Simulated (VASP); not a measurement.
# Sb (Antimony): structure and properties in VASP, part 2 of 4

How well does PBE reproduce what experiment finds for Sb (Antimony)? The cell is relaxed first, and properties follow on it. The start is a cell from a database of measured crystal structures.

VASP 6.6.1; PBE; plane waves and PAW (Sb).

Still holding for the runs below: The k-mesh is coarse for a metal.

So far. Step 2 (Full relaxation (PBE)): It ends with forces under 0.001 eV/Å and a pressure of 0.00 GPa. The volume lies +6.2 % from that of the database's start. Step 3 (Second relaxation): It ends with forces under 0.001 eV/Å and a pressure of 0.01 GPa. The volume moved by under 0.01 %: the run met its threshold at the first step. The relaxed cell has a = 4.378, c = 11.601 Å (conventional setting).

## (4) Density, ELF and potential (PBE)

A single point on the relaxed cell gives a clean self-consistent state, with density, ELF and potential written out.

INCAR

```
SYSTEM = Sb
PREC = Accurate
ENCUT = 400
EDIFF = 1E-06
NELM = 100
ISMEAR = 0
SIGMA = 0.05
LREAL = .FALSE.
ALGO = Normal
GGA = PE
NBANDS = 11
LORBIT = 11
LWAVE = .FALSE.
LCHARG = .TRUE.
ISIF = 2
LELF = .TRUE.
LVHAR = .TRUE.
```

POSCAR

```
Sb
1.0
    2.1887527198      1.2636769720      3.8670127935
   -2.1887527198      1.2636769720      3.8670127935
    0.0000000000     -2.5273539440      3.8670127935
Sb
2
Direct
    0.2317512478      0.2317512478      0.2317512478
    0.7682487522      0.7682487522      0.7682487522
```

KPOINTS

```
Automatic mesh
0
Gamma
6 6 6
0 0 0
```

PAW data sets: Sb (PBE family, release 64).

Command:

```sh
mpirun -np 2 vasp_std
```

Output:

```text
[banner, memory and clock lines left out]
running    2 mpi-ranks, on    1 nodes
 distrk:  each k-point on    2 cores,    1 groups
 distr:  one band on    1 cores,    2 groups

 POSCAR found type information on POSCAR Sb
 POSCAR found :  1 types and       2 ions
 LDA part: xc-table for (Slater+PW92), standard interpolation
|                                                                             |
|           W    W    AA    RRRRR   N    N  II  N    N   GGGG   !!!           |
|           W    W   A  A   R    R  NN   N  II  NN   N  G    G  !!!           |
|           W    W  A    A  R    R  N N  N  II  N N  N  G       !!!           |
|           W WW W  AAAAAA  RRRRR   N  N N  II  N  N N  G  GGG   !            |
|           WW  WW  A    A  R   R   N   NN  II  N   NN  G    G                |
|           W    W  A    A  R    R  N    N  II  N    N   GGGG   !!!           |
|                                                                             |
|     The number of bands has been changed from the values supplied in        |
|     The orbitals not found in the WAVECAR file will be initialized with     |
|     random numbers, which is usually adequate. For correlated               |
|     calculations, however, you should redo the groundstate calculation.     |
|     I found NBANDS = 11. Now, NBANDS = 12.                                  |
|                                                                             |

 POSCAR, INCAR and KPOINTS ok, starting setup
 FFT: planning ... GRIDC
 FFT: planning ... GRID_SOFT
 FFT: planning ... GRID
 WAVECAR not read
 entering main loop
       N       E                     dE             d eps       ncg     rms          rms(c)
DAV:   1     0.279380864016E+02    0.27938E+02   -0.31115E+03   768   0.529E+02
DAV:   2    -0.677085039373E+01   -0.34709E+02   -0.33516E+02  1004   0.969E+01
DAV:   3    -0.828520897164E+01   -0.15144E+01   -0.15090E+01   944   0.217E+01
DAV:   4    -0.829780135048E+01   -0.12592E-01   -0.12591E-01   888   0.248E+00
DAV:   5    -0.829797137782E+01   -0.17003E-03   -0.17003E-03   924   0.304E-01    0.281E+00
DAV:   6    -0.829690575814E+01    0.10656E-02   -0.23467E-03   908   0.327E-01    0.169E+00
DAV:   7    -0.829631926512E+01    0.58649E-03   -0.58638E-03   900   0.499E-01    0.833E-02
DAV:   8    -0.829645258267E+01   -0.13332E-03   -0.15758E-04   936   0.774E-02    0.216E-02
DAV:   9    -0.829647889134E+01   -0.26309E-04   -0.32257E-05   868   0.328E-02    0.470E-03
DAV:  10    -0.829647987331E+01   -0.98197E-06   -0.26177E-06   920   0.898E-03
   1 F= -.82964799E+01 E0= -.82960881E+01  d E =-.783597E-03
```

Elapsed: 4 s, on 2 MPI ranks of Intel Xeon 6975P-C (Granite Rapids), shared host; peak memory 0.26 GiB; 7 s of CPU time.

OUTCAR, selected parts (step 4):

```text
The static configuration has the point symmetry D_3d.

 Found     32 irreducible k-points:

   k-points           NKPTS =     32   k-points in BZ     NKDIM =     32   number of bands    NBANDS=     12

   NELECT =      10.0000    total number of electrons

 E-fermi :   6.5090

 k-point     4 :       0.5000    0.0000   -0.0000
  band No.  band energies     occupation
    ...
      2      -2.7959      2.00000
      3       4.6241      2.00000
      4       4.7188      2.00000
      5       6.2843      2.00000
      6       6.3264      2.00000
      7       6.8159      0.00000
      8       7.2589      0.00000
      9      13.9259      0.00000
     10      14.4940      0.00000
     11      15.4436      0.00000
    ...

  Total        0.0029821      0.0029821      0.0059760      0.0000000      0.0000000      0.0000000
  in kB        0.0744508      0.0744508      0.1491973      0.0000000      0.0000000      0.0000000
  external PRESSURE =       0.0993663 kB  Pullay stress =       0.0000000 kB

 POSITION                                       TOTAL-FORCE (eV/Angst)
 -----------------------------------------------------------------------------------
      0.00000      0.00000      2.68856         0.000000      0.000000     -0.000313
      0.00000      0.00000      8.91248         0.000000     -0.000000      0.000313
 -----------------------------------------------------------------------------------
    total drift:                                0.000000      0.000000      0.000000

  FREE ENERGIE OF THE ION-ELECTRON SYSTEM (eV)
  ---------------------------------------------------
  free  energy   TOTEN  =        -8.2964798733 eV

  energy  without entropy=       -8.2956962760  energy(sigma->0) =       -8.29608807

[... 14 parts as in an earlier step ...]
```

This step gave:

```
SCF cycles : 10
bands      : 12
pressure   : 0.009937 GPa
```

Valence electrons inside each PAW sphere by angular momentum. Sphere charges, by row:

```
atom  s (e)  p (e)  d (e)  tot (e)
 Sb1  1.218  1.129  0.031    2.378
 Sb2  1.218  1.129  0.031    2.378
```

Valence density in the ac plane of the conventional cell at fractional y = 0.000, with atoms of Sb within 0.2 Å of it. It is the smooth field of the valence electrons, not physical close to the nuclei.

Values in e/Å³, 24 rows by 14 columns, each cell a mean:
```
 0.02  0.03  0.04  0.05  0.08  0.11  0.14  0.15  0.13  0.10  0.07  0.04  0.03  0.03
 0.05  0.06  0.07  0.08  0.11  0.15  0.17  0.18  0.16  0.13  0.10  0.07  0.06  0.06
 0.15  0.15  0.14  0.14  0.15  0.17  0.19  0.19  0.18  0.16  0.15  0.14  0.15  0.15
 0.31  0.31  0.29  0.24  0.19  0.17  0.16  0.16  0.16  0.18  0.21  0.26  0.30  0.31
 0.05  0.21  0.35  0.32  0.21  0.14  0.11  0.11  0.12  0.17  0.26  0.35  0.31  0.12
-0.26  0.04  0.32  0.32  0.20  0.11  0.07  0.07  0.09  0.14  0.26  0.35  0.22 -0.13
 0.18  0.30  0.36  0.27  0.15  0.08  0.06  0.05  0.07  0.11  0.20  0.32  0.35  0.23
 0.34  0.31  0.24  0.16  0.11  0.08  0.07  0.06  0.07  0.09  0.13  0.20  0.28  0.33
 0.14  0.13  0.11  0.09  0.09  0.10  0.11  0.11  0.11  0.09  0.09  0.10  0.12  0.13
 0.05  0.05  0.06  0.08  0.11  0.15  0.18  0.19  0.17  0.13  0.09  0.07  0.05  0.05
 0.03  0.03  0.05  0.08  0.13  0.20  0.25  0.27  0.23  0.17  0.11  0.06  0.04  0.03
 0.02  0.03  0.05  0.08  0.15  0.22  0.29  0.31  0.27  0.19  0.11  0.07  0.04  0.03
 0.02  0.03  0.05  0.08  0.14  0.22  0.28  0.30  0.26  0.18  0.11  0.06  0.04  0.03
 0.03  0.04  0.05  0.08  0.12  0.18  0.23  0.25  0.21  0.16  0.10  0.06  0.04  0.03
 0.07  0.07  0.07  0.08  0.10  0.13  0.16  0.16  0.15  0.12  0.09  0.07  0.07  0.07
 0.20  0.18  0.14  0.11  0.09  0.09  0.09  0.09  0.09  0.09  0.10  0.12  0.16  0.19
 0.36  0.36  0.30  0.20  0.12  0.08  0.06  0.06  0.06  0.09  0.15  0.25  0.34  0.36
-0.01  0.20  0.35  0.30  0.17  0.09  0.06  0.05  0.07  0.12  0.23  0.34  0.31  0.08
-0.24  0.05  0.32  0.33  0.21  0.12  0.08  0.08  0.10  0.16  0.26  0.35  0.22 -0.11
 0.21  0.29  0.35  0.30  0.21  0.15  0.13  0.12  0.14  0.18  0.25  0.33  0.34  0.25
 0.27  0.26  0.23  0.20  0.18  0.17  0.17  0.17  0.17  0.17  0.19  0.22  0.25  0.27
 0.11  0.11  0.11  0.12  0.14  0.17  0.19  0.19  0.18  0.15  0.13  0.11  0.11  0.11
 0.04  0.04  0.05  0.07  0.10  0.13  0.16  0.17  0.15  0.12  0.08  0.06  0.05  0.04
 0.02  0.02  0.03  0.05  0.07  0.11  0.13  0.14  0.12  0.09  0.06  0.04  0.03  0.02
```
Columns run along a (4.4 Å), rows up along c (11.6 Å), edges of the conventional cell, whose origin can differ from the input's. Atoms in or near the plane, at fractional coordinates: Sb at (0.00, 0.23), Sb at (0.00, 0.77).

ELF in the ac plane of the conventional cell at fractional y = 0.000, with atoms of Sb within 0.2 Å of it. It is the smooth field of the valence electrons, not physical close to the nuclei.

Ten even steps from '0' (0.03) to '9' (0.88), each cell a mean:
```
00012344431000
11124566653211
55455667665455
77776655566777
78887533457888
78986311258987
99985200137999
99863111124799
65422345432356
11113577652111
00024688763100
00125788764100
00025788763100
00024678753100
32113567642122
87632234322468
99974111125899
89986310147998
78887422358887
88886544467888
77766666666677
33345677654333
00123566542110
00001334321000
```
Columns run along a (4.4 Å), rows up along c (11.6 Å), edges of the conventional cell, whose origin can differ from the input's. Atoms in or near the plane, at fractional coordinates: Sb at (0.00, 0.23), Sb at (0.00, 0.77).

Electrostatic potential energy in the ac plane of the conventional cell at fractional y = 0.000, with atoms of Sb within 0.2 Å of it. With pseudopotentials it is smooth inside the atoms' cores, unlike the true potential.

Ten even steps from '0' (-82 eV) to '9' (3 eV), each cell a mean:
```
99999999999999
99999999999999
99999999999999
67899999999976
01489999999730
00379999998510
12589999999741
78999999999987
99999999999999
99999999999999
99999999999999
99999999999999
99999999999999
99999999999999
99999999999999
99999999999999
56899999999875
01489999999620
00379999998510
13689999999742
78999999999988
99999999999999
99999999999999
99999999999999
```
Columns run along a (4.4 Å; values clipped at the 3rd and 97th percentile), rows up along c (11.6 Å), edges of the conventional cell, whose origin can differ from the input's. Atoms in or near the plane, at fractional coordinates: Sb at (0.00, 0.23), Sb at (0.00, 0.77).

In this run the pressure is 0.01 GPa, small enough to go on.

## (5) Band structure (PBE)

Levels along the symmetry lines show where the bands peak and cross; KPOINTS_OPT computes them in the converged potential.

INCAR

```
SYSTEM = Sb
PREC = Accurate
ENCUT = 400
EDIFF = 1E-06
NELM = 100
ISMEAR = 0
SIGMA = 0.05
LREAL = .FALSE.
ALGO = Normal
GGA = PE
NBANDS = 17
LORBIT = 11
LWAVE = .FALSE.
LCHARG = .FALSE.
KPAR = 2
```

POSCAR is that of step 4.

KPOINTS is that of step 4.

KPOINTS_OPT

```
Line mode
16
Line-mode
Reciprocal
  0.00000000   0.00000000   0.00000000 GAMMA
  0.50000000   0.00000000   0.00000000 L

  0.50000000   0.00000000   0.00000000 L
  0.50000000   0.23785842  -0.23785842 B1

  0.76214158   0.50000000   0.23785842 B
  0.50000000   0.50000000   0.50000000 Z

  0.50000000   0.50000000   0.50000000 Z
  0.00000000   0.00000000   0.00000000 GAMMA

  0.00000000   0.00000000   0.00000000 GAMMA
  0.36892921   0.00000000  -0.36892921 X

  0.63107079   0.36892921   0.00000000 Q
  0.50000000   0.50000000   0.00000000 F

  0.50000000   0.50000000   0.00000000 F
  0.63107079   0.63107079   0.23785842 P1

  0.63107079   0.63107079   0.23785842 P1
  0.50000000   0.50000000   0.50000000 Z

  0.50000000   0.00000000   0.00000000 L
  0.76214158   0.36892921   0.36892921 P
```

Command:

```sh
mpirun -np 2 vasp_std
```

Output:

```text
[... set-up lines as in an earlier step ...]
 entering main loop
       N       E                     dE             d eps       ncg     rms          rms(c)
DAV:   1     0.265723698396E+02    0.26572E+02   -0.28476E+03  1088   0.370E+02
DAV:   2    -0.675505454571E+01   -0.33327E+02   -0.31568E+02  1420   0.785E+01
DAV:   3    -0.828507315393E+01   -0.15300E+01   -0.15245E+01  1266   0.171E+01
DAV:   4    -0.829779465703E+01   -0.12722E-01   -0.12720E-01  1435   0.192E+00
DAV:   5    -0.829797132374E+01   -0.17667E-03   -0.17666E-03  1373   0.229E-01    0.281E+00
DAV:   6    -0.829690482564E+01    0.10665E-02   -0.22474E-03  1377   0.231E-01    0.169E+00
DAV:   7    -0.829631682570E+01    0.58800E-03   -0.55932E-03  1248   0.351E-01    0.826E-02
DAV:   8    -0.829645265641E+01   -0.13583E-03   -0.15594E-04  1391   0.563E-02    0.214E-02
DAV:   9    -0.829647888385E+01   -0.26227E-04   -0.29095E-05  1211   0.231E-02    0.475E-03
DAV:  10    -0.829647977686E+01   -0.89301E-06   -0.21943E-06  1422   0.647E-03
   1 F= -.82964798E+01 E0= -.82960880E+01  d E =-.783597E-03
 Start KPOINTS_OPT (optional k-point list driver)
k-point batch [1-32\144]
       N       E                     dE             ncg
DAV:   1     0.161976577629E+04   -0.46191E+04     1088
DAV:   2     0.546765983732E+03   -0.10730E+04     1468
DAV:   3     0.496879356150E+03   -0.49887E+02     1331
DAV:   4     0.496493304010E+03   -0.38605E+00     1417
DAV:   5     0.496488407540E+03   -0.48965E-02     1429
DAV:   6     0.496488317859E+03   -0.89682E-04     1411
DAV:   7     0.496488315942E+03   -0.19162E-05     1280
DAV:   8     0.496488315827E+03   -0.11559E-06     1054
[...]
k-point batch [129-144\144]
       N       E                     dE             ncg
DAV:   1     0.485717704563E+04   -0.35615E+04      544
DAV:   2     0.433499526147E+04   -0.52218E+03      737
DAV:   3     0.431269573116E+04   -0.22300E+02      658
DAV:   4     0.431250682844E+04   -0.18890E+00      670
DAV:   5     0.431250411238E+04   -0.27161E-02      698
DAV:   6     0.431250405643E+04   -0.55944E-04      694
DAV:   7     0.431250405507E+04   -0.13659E-05      641
DAV:   8     0.431250405501E+04   -0.54883E-07      502
```

It took 21 s on 2 MPI ranks; peak memory 0.34 GiB; 40 s of CPU time.

Parts of OUTCAR (step 5):

```text
   k-points           NKPTS =     32   k-points in BZ     NKDIM =     32   number of bands    NBANDS=     17

   NELECT =      10.0000    total number of electrons

 E-fermi :   6.5090

  Total        0.0030626      0.0030626      0.0059150      0.0000000      0.0000000      0.0000000
  in kB        0.0764613      0.0764613      0.1476738      0.0000000      0.0000000      0.0000000
  external PRESSURE =       0.1001988 kB  Pullay stress =       0.0000000 kB

 POSITION                                       TOTAL-FORCE (eV/Angst)
 -----------------------------------------------------------------------------------
      0.00000      0.00000      2.68856         0.000000      0.000000     -0.000347
      0.00000      0.00000      8.91248         0.000000     -0.000000      0.000347
 -----------------------------------------------------------------------------------
    total drift:                                0.000000      0.000000      0.000000

  FREE ENERGIE OF THE ION-ELECTRON SYSTEM (eV)
  ---------------------------------------------------
  free  energy   TOTEN  =        -8.2964797769 eV

  energy  without entropy=       -8.2956961796  energy(sigma->0) =       -8.29608798

[... 15 parts as in an earlier step ...]

[... 2 further parts left out ...]
```

Spin-orbit coupling is off here; with elements this heavy it splits and shifts levels by tenths of an eV or more.

This step gave:

- bands: 17
- pressure: 0.01002 GPa

Electronic bands along the path, in eV, zero at the Fermi level; # counts the bands kept:

```
          point     #1     #2     #3     #4     #5    #6    #7    #8
              Γ  -5.05  -1.89  -1.64  -1.64   1.92  2.60  2.60  5.27
0.53 of the way  -7.11  -1.89  -1.81  -1.03   1.09  1.34  1.48  5.10
              L  -9.30  -1.88  -1.79  -0.22  -0.18  0.31  0.75  7.42
0.53 of the way  -9.27  -4.02  -2.79  -1.43   0.55  3.02  3.50  6.08
             B1  -8.83  -4.61  -4.43  -0.77   0.80  4.52  4.59  5.79
      jump to B  -8.83  -4.61  -4.43  -0.77   0.80  4.52  4.59  5.79
0.47 of the way  -8.42  -4.03  -3.17  -0.30   0.42  3.47  3.86  5.68
              Z  -8.58  -1.23  -1.23  -0.53   0.35  0.35  1.18  6.78
0.53 of the way  -6.74  -1.52  -1.52  -0.97   1.48  1.48  1.67  5.02
              Γ  -5.05  -1.89  -1.64  -1.64   1.92  2.60  2.60  5.27
0.47 of the way  -7.12  -2.99  -1.17  -1.09   0.60  0.91  3.15  4.42
              X  -8.94  -4.88  -2.89  -2.74   2.73  2.97  4.29  5.55
      jump to Q  -8.94  -4.88  -2.89  -2.74   2.73  2.97  4.29  5.55
0.53 of the way  -8.18  -5.02  -3.31  -3.20   2.15  4.17  4.70  6.24
              F  -7.94  -5.00  -3.43  -3.36   1.67  4.67  5.39  6.45
0.47 of the way  -8.11  -5.02  -3.27  -3.17   1.88  4.21  5.09  6.25
             P1  -8.50  -4.92  -2.96  -2.51   2.34  3.12  4.65  5.64
0.47 of the way  -8.44  -3.87  -2.23  -1.41   1.78  1.93  3.88  5.45
              Z  -8.58  -1.23  -1.23  -0.53   0.35  0.35  1.18  6.78
      jump to L  -9.30  -1.88  -1.79  -0.22  -0.18  0.31  0.75  7.42
0.53 of the way  -9.06  -3.71  -2.42  -1.66   1.54  1.72  2.99  5.35
              P  -8.50  -4.92  -2.96  -2.51   2.34  3.12  4.65  5.64
```

There is no gap at this level.

(Part 2 of 4 ends here.)

[Lines on the potential files, build, host, timing and source positions are cut from VASP's logs without a mark.]

[Logs are printed without paths, hosts, clocks, repeated set-up lines and the standing remarks that a program may print on its own settings, such as how far it seeks lower states.]

[Hosts, paths, dates, database ids (printed as entryN), source tags and the programs' standing remarks are cut or masked in the printed files.]

[A measured line is paired with the nearest computed mode of its activity, which favours agreement.]

[In band tables of VASP the shares of atoms and orbitals are scaled to a sum of 1 inside the atoms' spheres.]
